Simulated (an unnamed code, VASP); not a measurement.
# Cross-check of SiC ((7,0) SiC nanotube) between VASP and the unnamed code, part 2 of 3

One calculation is typed for both programs; each brings its own data sets. How far apart do they land? Of the first pair: The structure shown is the start of the unnamed-code relaxation below; VASP solves that cell, so the two are compared at the walk's first step.

VASP 6.6.1 and the unnamed code.

So far: Starting point; the unnamed code: relaxation, PBE.

### 3. VASP: single point, PBE, start cell, pair 1

Level of this step: PBE; plane waves and PAW (Si, C) (VASP).

The same cell, functional, mesh and smearing now go to VASP, with its own data sets.

Lines of VASP's logs that name or quote its potential files are left out.

The input, INCAR:

```
SYSTEM = SiC
PREC = Accurate
ENCUT = 520
EDIFF = 1E-06
NELM = 120
ISMEAR = -1
SIGMA = 0.05
LREAL = .FALSE.
ALGO = Normal
GGA = PE
NBANDS = 76
LORBIT = 11
LWAVE = .FALSE.
LCHARG = .FALSE.
ISIF = 2
LASPH = .TRUE.
GGA_COMPAT = .FALSE.
EFERMI = MIDGAP
KPAR = 4
```

The input, POSCAR:

```
SiC
1.0
   13.7080000000      0.0000000000      0.0000000000
    0.0000000000     13.5350000000      0.0000000000
    0.0000000000      0.0000000000      5.3700000000
Si C
14 14
Direct
    0.2729781879      0.6107253048      0.0000000000
    0.2729781879      0.3892746952      0.0000000000
    0.4439302597      0.7487975619      0.0000000000
    0.4439302597      0.2512024381      0.0000000000
    0.6571039539      0.6995201330      0.0000000000
    0.6571039539      0.3004798670      0.0000000000
    0.7519751970      0.5000000000      0.0000000000
    0.2480248030      0.5000000000      0.5000000000
    0.3428960461      0.6995201330      0.5000000000
    0.3428960461      0.3004798670      0.5000000000
    0.5560697403      0.7487975619      0.5000000000
    0.5560697403      0.2512024381      0.5000000000
    0.7270218121      0.6107253048      0.5000000000
    0.7270218121      0.3892746952      0.5000000000
    0.2729781879      0.6107253048      0.3333333333
    0.2729781879      0.3892746952      0.3333333333
    0.4439302597      0.7487975619      0.3333333333
    0.4439302597      0.2512024381      0.3333333333
    0.6571039539      0.6995201330      0.3333333333
    0.6571039539      0.3004798670      0.3333333333
    0.7519751970      0.5000000000      0.3333333333
    0.2480248030      0.5000000000      0.8333333333
    0.3428960461      0.6995201330      0.8333333333
    0.3428960461      0.3004798670      0.8333333333
    0.5560697403      0.7487975619      0.8333333333
    0.5560697403      0.2512024381      0.8333333333
    0.7270218121      0.6107253048      0.8333333333
    0.7270218121      0.3892746952      0.8333333333
```

The input, KPOINTS:

```
Automatic mesh
0
Gamma
1 1 15
0 0 0
```

Potentials, in the order of the species: Si and C (PBE family, release 64).

The run is started by

```
> mpirun -np 4 vasp_std
```

Numbers of over 12 decimals in the logs are rounded to 6 here.

The program printed:

```text
[banner, memory and clock lines left out]
running    4 mpi-ranks, on    1 nodes
 distrk:  each k-point on    1 cores,    4 groups
 distr:  one band on    1 cores,    1 groups

 POSCAR found type information on POSCAR SiC
 POSCAR found :  2 types and      28 ions
|                                                                             |
|               ----> ADVICE to this user running VASP <----                  |
|                                                                             |
|     You have a (more or less) 'large supercell' and for larger cells it     |
|     might be more efficient to use real-space projection operators.         |
|     Therefore, try LREAL= Auto in the INCAR file.                           |
|     Mind: For very accurate calculation, you might also keep the            |
|     reciprocal projection scheme (i.e. LREAL=.FALSE.).                      |
|                                                                             |

 LDA part: xc-table for (Slater+PW92), standard interpolation
 POSCAR, INCAR and KPOINTS ok, starting setup
 FFT: planning ... GRIDC
 FFT: planning ... GRID_SOFT
 FFT: planning ... GRID
 WAVECAR not read
 entering main loop
       N       E                     dE             d eps       ncg     rms          rms(c)
DAV:   1     0.721556001151E+03    0.72156E+03   -0.41043E+04  1216   0.114E+03
DAV:   2    -0.936030842019E+02   -0.81516E+03   -0.77671E+03  1688   0.237E+02
DAV:   3    -0.226593290143E+03   -0.13299E+03   -0.13126E+03  1552   0.923E+01
DAV:   4    -0.234042027612E+03   -0.74487E+01   -0.74217E+01  1628   0.253E+01
DAV:   5    -0.234314565500E+03   -0.27254E+00   -0.27235E+00  1696   0.430E+00    0.369E+01
DAV:   6    -0.194263977128E+03    0.40051E+02   -0.13333E+02  1316   0.285E+01    0.151E+01
DAV:   7    -0.193236726476E+03    0.10273E+01   -0.75450E+00  1616   0.714E+00    0.718E+00
DAV:   8    -0.192626032399E+03    0.61069E+00   -0.82856E-01  1496   0.261E+00    0.245E+00
DAV:   9    -0.192492918577E+03    0.13311E+00   -0.23971E-01  1580   0.134E+00    0.646E-01
DAV:  10    -0.192494360844E+03   -0.14423E-02   -0.48089E-02  1496   0.591E-01    0.372E-01
DAV:  11    -0.192490881112E+03    0.34797E-02   -0.21461E-02  1452   0.377E-01    0.181E-01
DAV:  12    -0.192495293412E+03   -0.44123E-02   -0.35440E-03  1416   0.178E-01    0.792E-02
DAV:  13    -0.192499132923E+03   -0.38395E-02   -0.30116E-03  1328   0.144E-01    0.501E-02
DAV:  14    -0.192501511645E+03   -0.23787E-02   -0.56777E-04  1376   0.805E-02    0.445E-02
DAV:  15    -0.192502695686E+03   -0.11840E-02   -0.13617E-04  1492   0.340E-02    0.175E-02
DAV:  16    -0.192503977702E+03   -0.12820E-02   -0.13979E-04  1384   0.291E-02    0.121E-02
DAV:  17    -0.192504086474E+03   -0.10877E-03   -0.18713E-05  1440   0.108E-02    0.608E-03
DAV:  18    -0.192504116925E+03   -0.30451E-04   -0.90421E-06  1100   0.715E-03    0.242E-03
DAV:  19    -0.192504115278E+03    0.16476E-05   -0.11002E-06  1188   0.277E-03    0.176E-03
DAV:  20    -0.192504115442E+03   -0.16458E-06   -0.25432E-07   952   0.174E-03
   1 F= -.19250412E+03 E0= -.19250411E+03  d E =-.912397E-05
```

OUTCAR, selected parts (step 3):

```text
ion  position               nearest neighbor table
   1  0.273  0.611  0.000-  22 1.78  23 1.78  15 1.79   2 3.00   3 3.00   8 3.09   8 3.09   9 3.09
                             9 3.09
   2  0.273  0.389  0.000-  22 1.78  24 1.78  16 1.79   1 3.00   4 3.00   8 3.09   8 3.09  10 3.09
                            10 3.09
   3  0.444  0.749  0.000-  25 1.78  23 1.78  17 1.79   5 3.00   1 3.00  11 3.09  11 3.09   9 3.09
                             9 3.09
   4  0.444  0.251  0.000-  26 1.78  24 1.78  18 1.79   6 3.00   2 3.00  12 3.09  12 3.09  10 3.09
                            10 3.09
   5  0.657  0.700  0.000-  25 1.78  27 1.78  19 1.79   3 3.00   7 3.00  11 3.09  11 3.09  13 3.09
                            13 3.09
   6  0.657  0.300  0.000-  26 1.78  28 1.78  20 1.79   4 3.00   7 3.00  12 3.09  12 3.09  14 3.09
                            14 3.09
   7  0.752  0.500  0.000-  27 1.78  28 1.78  21 1.79   6 3.00   5 3.00  14 3.09  13 3.09  13 3.09
                            14 3.09
   8  0.248  0.500  0.500-  15 1.78  16 1.78  22 1.79  10 3.00   9 3.00   2 3.09   1 3.09   1 3.09
                             2 3.09
   9  0.343  0.700  0.500-  17 1.78  15 1.78  23 1.79  11 3.00   8 3.00   3 3.09   3 3.09   1 3.09
                             1 3.09
  10  0.343  0.300  0.500-  18 1.78  16 1.78  24 1.79  12 3.00   8 3.00   4 3.09   4 3.09   2 3.09
                             2 3.09
  11  0.556  0.749  0.500-  17 1.78  19 1.78  25 1.79   9 3.00  13 3.00   3 3.09   3 3.09   5 3.09
                             5 3.09
  12  0.556  0.251  0.500-  18 1.78  20 1.78  26 1.79  10 3.00  14 3.00   4 3.09   4 3.09   6 3.09
                             6 3.09
  13  0.727  0.611  0.500-  21 1.78  19 1.78  27 1.79  14 3.00  11 3.00   7 3.09   7 3.09   5 3.09
                             5 3.09
  14  0.727  0.389  0.500-  21 1.78  20 1.78  28 1.79  13 3.00  12 3.00   7 3.09   7 3.09   6 3.09
                             6 3.09
  15  0.273  0.611  0.333-   8 1.78   9 1.78   1 1.79
  16  0.273  0.389  0.333-   8 1.78  10 1.78   2 1.79
  17  0.444  0.749  0.333-  11 1.78   9 1.78   3 1.79
  18  0.444  0.251  0.333-  12 1.78  10 1.78   4 1.79
  19  0.657  0.700  0.333-  11 1.78  13 1.78   5 1.79
  20  0.657  0.300  0.333-  12 1.78  14 1.78   6 1.79
  21  0.752  0.500  0.333-  13 1.78  14 1.78   7 1.79
  22  0.248  0.500  0.833-   1 1.78   2 1.78   8 1.79
  23  0.343  0.700  0.833-   3 1.78   1 1.78   9 1.79
  24  0.343  0.300  0.833-   4 1.78   2 1.78  10 1.79
  25  0.556  0.749  0.833-   3 1.78   5 1.78  11 1.79
  26  0.556  0.251  0.833-   4 1.78   6 1.78  12 1.79
  27  0.727  0.611  0.833-   7 1.78   5 1.78  13 1.79
  28  0.727  0.389  0.833-   7 1.78   6 1.78  14 1.79

  LATTYP: Found a simple orthorhombic cell.
 ALAT       =     5.3700000000
 B/A-ratio  =     2.5204841713
 C/A-ratio  =     2.5527001862

 Subroutine GETGRP returns: Found  4 space group operations
 (whereof  2 operations were pure point group operations)

The static configuration has the point symmetry C_1h.
 The point group associated with its full space group is C_2v.

 Found      8 irreducible k-points:

   k-points           NKPTS =      8   k-points in BZ     NKDIM =      8   number of bands    NBANDS=     76

   dimension x,y,z NGX =   108 NGY =  108 NGZ =   40
   dimension x,y,z NGXF=   216 NGYF=  216 NGZF=   80

   ENCUT  =  520.0 eV  38.22 Ry    6.18 a.u.  25.49 25.17  9.98*2*pi/ulx,y,z

   NELECT =     112.0000    total number of electrons

 k-points in reciprocal lattice and weights: Automatic mesh
   0.00000000  0.00000000  0.00000000       0.067
   0.00000000  0.00000000  0.06666667       0.133
   0.00000000  0.00000000  0.13333333       0.133
   0.00000000  0.00000000  0.20000000       0.133
   0.00000000  0.00000000  0.26666667       0.133
   0.00000000  0.00000000  0.33333333       0.133
   0.00000000  0.00000000  0.40000000       0.133
   0.00000000  0.00000000  0.46666667       0.133

 average (electrostatic) potential at core
       1 -89.9424       2 -89.9424       3 -89.9424       4 -89.9424       5 -89.9425
       6 -89.9425       7 -89.9425       8 -89.9425       9 -89.9425      10 -89.9425
      11 -89.9424      12 -89.9424      13 -89.9424      14 -89.9424      15 -54.2952
      16 -54.2952      17 -54.2963      18 -54.2963      19 -54.2973      20 -54.2973
      21 -54.2979      22 -54.2979      23 -54.2973      24 -54.2973      25 -54.2963
      26 -54.2963      27 -54.2952      28 -54.2952

 E-fermi :  -0.5293

 k-point     1 :       0.0000    0.0000    0.0000
  band No.  band energies     occupation
    ...
     52      -1.7949      2.00000
     53      -1.1576      1.99999
     54      -1.1428      1.99999
     55      -1.1288      1.99999
     56      -1.1259      1.99999
     57      -0.0181      0.00007
     58       0.6696      0.00000
     59       0.6783      0.00000
     60       1.2998      0.00000
     61       1.3138      0.00000
    ...

 k-point     2 :       0.0000    0.0000    0.0667
  band No.  band energies     occupation
    ...
     52      -1.8731      2.00000
     53      -1.1902      2.00000
     54      -1.1869      2.00000
     55      -1.1664      1.99999
     56      -1.1520      1.99999
     57       0.0542      0.00002
     58       0.7462      0.00000
     59       0.7552      0.00000
     60       1.3504      0.00000
     61       1.3646      0.00000
    ...

 k-point     3 :       0.0000    0.0000    0.1333
  band No.  band energies     occupation
    ...
     52      -2.0787      2.00000
     53      -1.3566      2.00000
     54      -1.3524      2.00000
     55      -1.1939      2.00000
     56      -1.1809      2.00000
     57       0.2396      0.00000
     58       0.9461      0.00000
     59       0.9560      0.00000
     60       1.4859      0.00000
     61       1.5007      0.00000
    ...

  Total        8.7347339      8.7462503     -0.8201277      0.0000000      0.0000000      0.0000000
  in kB       14.0460309     14.0645500     -1.3188196      0.0000000      0.0000000      0.0000000
  external PRESSURE =       8.9305871 kB  Pullay stress =       0.0000000 kB

  energy-cutoff  :      520.00
  volume of cell :      996.34
      direct lattice vectors                 reciprocal lattice vectors
    13.708000000  0.000000000  0.000000000     0.072950102  0.000000000  0.000000000
     0.000000000 13.535000000  0.000000000     0.000000000  0.073882527  0.000000000
     0.000000000  0.000000000  5.370000000     0.000000000  0.000000000  0.186219739

 POSITION                                       TOTAL-FORCE (eV/Angst)
 -----------------------------------------------------------------------------------
      3.74198      8.26617      0.00000         0.412928     -0.197841      0.320292
      3.74198      5.26883      0.00000         0.412928      0.197841      0.320292
      6.08540     10.13498      0.00000         0.103809     -0.447029      0.318695
      6.08540      3.40002      0.00000         0.103809      0.447029      0.318695
      9.00758      9.46801      0.00000        -0.285610     -0.359665      0.316949
      9.00758      4.06699      0.00000        -0.285610      0.359665      0.316949
     10.30808      6.76750      0.00000        -0.458597     -0.000000      0.315655
      3.39992      6.76750      2.68500         0.458597     -0.000000      0.315655
      4.70042      9.46801      2.68500         0.285610     -0.359665      0.316949
      4.70042      4.06699      2.68500         0.285610      0.359665      0.316949
      7.62260     10.13498      2.68500        -0.103809     -0.447029      0.318695
      7.62260      3.40002      2.68500        -0.103809      0.447029      0.318695
      9.96602      8.26617      2.68500        -0.412928     -0.197841      0.320292
      9.96602      5.26883      2.68500        -0.412928      0.197841      0.320292
      3.74198      8.26617      1.79000        -0.743668      0.358409     -0.318012
      3.74198      5.26883      1.79000        -0.743668     -0.358409     -0.318012
      6.08540     10.13498      1.79000        -0.182223      0.804901     -0.318233
      6.08540      3.40002      1.79000        -0.182223     -0.804901     -0.318233
      9.00758      9.46801      1.79000         0.514457      0.644302     -0.318367
      9.00758      4.06699      1.79000         0.514457     -0.644302     -0.318367
     10.30808      6.76750      1.79000         0.826202     -0.000000     -0.318302
      3.39992      6.76750      4.47500        -0.826202     -0.000000     -0.318302
      4.70042      9.46801      4.47500        -0.514457      0.644302     -0.318367
      4.70042      4.06699      4.47500        -0.514457     -0.644302     -0.318367
      7.62260     10.13498      4.47500         0.182223      0.804901     -0.318233
      7.62260      3.40002      4.47500         0.182223     -0.804901     -0.318233
      9.96602      8.26617      4.47500         0.743668      0.358409     -0.318012
      9.96602      5.26883      4.47500         0.743668     -0.358409     -0.318012
 -----------------------------------------------------------------------------------
    total drift:                                0.000000      0.000000      0.002055

  FREE ENERGIE OF THE ION-ELECTRON SYSTEM (eV)
  ---------------------------------------------------
  free  energy   TOTEN  =      -192.5041154421 eV

  energy  without entropy=     -192.5041063182  energy(sigma->0) =     -192.50411088

 total charge
# of ion       s       p       d       tot
------------------------------------------
    1        0.740   0.979   0.000   1.719
    2        0.740   0.979   0.000   1.719
    3        0.740   0.979   0.000   1.719
    4        0.740   0.979   0.000   1.719
    5        0.740   0.979   0.000   1.719
    6        0.740   0.979   0.000   1.719
    7        0.740   0.979   0.000   1.719
    8        0.740   0.979   0.000   1.719
    9        0.740   0.979   0.000   1.719
   10        0.740   0.979   0.000   1.719
   11        0.740   0.979   0.000   1.719
   12        0.740   0.979   0.000   1.719
   13        0.740   0.979   0.000   1.719
   14        0.740   0.979   0.000   1.719
   15        0.850   1.692   0.000   2.543
   16        0.850   1.692   0.000   2.543
   17        0.850   1.692   0.000   2.543
   18        0.850   1.692   0.000   2.543
   19        0.850   1.692   0.000   2.543
   20        0.850   1.692   0.000   2.543
   21        0.850   1.692   0.000   2.543
   22        0.850   1.692   0.000   2.543
   23        0.850   1.692   0.000   2.543
   24        0.850   1.692   0.000   2.543
   25        0.850   1.692   0.000   2.543
   26        0.850   1.692   0.000   2.543
   27        0.850   1.692   0.000   2.543
   28        0.850   1.692   0.000   2.543
--------------------------------------------------
tot         22.267  37.394   0.000  59.660

[... 3 further parts left out ...]
```

The gap is read on the k-mesh alone, so it is an upper bound where the band edges lie off the mesh.

### 4. Side by side

Known differences besides the potentials themselves: the cutoff is 420 eV in the unnamed code and 520 eV in VASP. Total energies have different zeros and are not compared.

Forces on 10 of the 28 atoms, those with the largest forces and the largest differences (eV/Å; atoms numbered as in POSCAR):

| atom | unnamed code x, y, z | VASP x, y, z |
| --- | --- | --- |
| Si5 | -0.282, -0.355, 0.315 | -0.286, -0.360, 0.317 |
| Si6 | -0.282, 0.355, 0.315 | -0.286, 0.360, 0.317 |
| Si10 | 0.282, 0.355, 0.315 | 0.286, 0.360, 0.317 |
| C15 | -0.741, 0.357, -0.316 | -0.744, 0.358, -0.318 |
| C16 | -0.741, -0.357, -0.316 | -0.744, -0.358, -0.318 |
| C21 | 0.823, 0.000, -0.316 | 0.826, 0.000, -0.318 |
| C22 | -0.823, 0.000, -0.316 | -0.826, 0.000, -0.318 |
| C26 | 0.181, -0.802, -0.316 | 0.182, -0.805, -0.318 |
| C27 | 0.741, 0.357, -0.316 | 0.744, 0.358, -0.318 |
| C28 | 0.741, -0.357, -0.316 | 0.744, -0.358, -0.318 |

The forces differ by 2.8 meV/Å r.m.s., which is 0.7 % of the r.m.s. force of 0.427 eV/Å (both taken over all components).

(Continued in part 3 of 3.)

[Lines on the potential files, build, host, timing and source positions are cut from VASP's logs without a mark.]

[Logs are printed without paths, hosts, clocks, repeated set-up lines and the standing remarks that a program may print on its own settings, such as how far it seeks lower states.]

[Hosts, paths, dates, database ids (printed as entryN), source tags and the programs' standing remarks are cut or masked in the printed files.]

[VASP runs that did not converge can be left out without a line of their own.]
